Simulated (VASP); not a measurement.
An input for Quantum ESPRESSO's pw.x (written as the equivalent of a VASP run, and not itself run):

```
&CONTROL
  calculation = 'vc-relax'
  pseudo_dir = './pseudo'
  outdir = './out'
  tprnfor = .true.
  tstress = .true.
  nstep = 60
  forc_conv_thr = 0.00039
/
&SYSTEM
  ibrav = 0
  nat = 2
  ntyp = 2
  ecutwfc = 60.3
  occupations = 'smearing'
  smearing = 'gaussian'
  degauss = 0.003675
  input_dft = 'vdw-df2'
/
&ELECTRONS
  conv_thr = 7.3e-08
  electron_maxstep = 100
/
&IONS
/
&CELL
/
ATOMIC_SPECIES
  Tl 204.380 Tl.upf
  Cl 35.450 Cl.upf
CELL_PARAMETERS angstrom
     3.9710441    0.0000000   -0.0000000
     0.0000000    3.9710441   -0.0000000
    -0.0000000    0.0000000    3.9710441
ATOMIC_POSITIONS crystal
  Tl   0.0000000  0.0000000  0.0000000
  Cl   0.5000000  0.5000000  0.5000000
K_POINTS automatic
  6 6 6 0 0 0
```

Q: Translate this input to VASP (INCAR, KPOINTS, POSCAR, choice of POTCAR).

A: Several could match; the one computed here: 
**INCAR**
```
SYSTEM = TlCl
PREC = Accurate
ENCUT = 520
EDIFF = 1E-6
NELM = 100
ALGO = Normal
LREAL = .FALSE.
LASPH = .TRUE.
ISMEAR = 0
SIGMA = 0.05
GGA = ML
ZAB_VDW = -1.8867
LUSE_VDW = .TRUE.
AGGAC = 0.0
LMAXMIX = 4
LWAVE = .FALSE.
LCHARG = .FALSE.
IBRION = 2
ISIF = 3
NSW = 60
EDIFFG = -0.01
```

KPOINTS:
```
Automatic mesh
0
Gamma
6 6 6
0 0 0
```

File POSCAR:
```
TlCl
1.0
  3.9710440704   0.0000000000   0.0000000000
  0.0000000000   3.9710440704   0.0000000000
  0.0000000000   0.0000000000   3.9710440704
Tl Cl
1 1
Cart
  0.0000000000   0.0000000000   0.0000000000
  1.9855220352   1.9855220352   1.9855220352
```

POTCAR, in this order: Tl_d Cl (PBE.64 set). Program: vasp_std.

Limits of the translation: the potentials are each code's own (VASP's PAW set, PseudoDojo norm-conserving files in pw.x), so ENCUT and ecutwfc are chosen apart and not converted; conv_thr bounds pw.x's estimated SCF error, while EDIFF bounds the energy change between steps; forc_conv_thr acts on force components and is met together with etot_conv_thr.

The compound is TlCl in the CsCl type structure. It was relaxed first, which changed the volume by +11 %. The start is the result of an earlier pass.
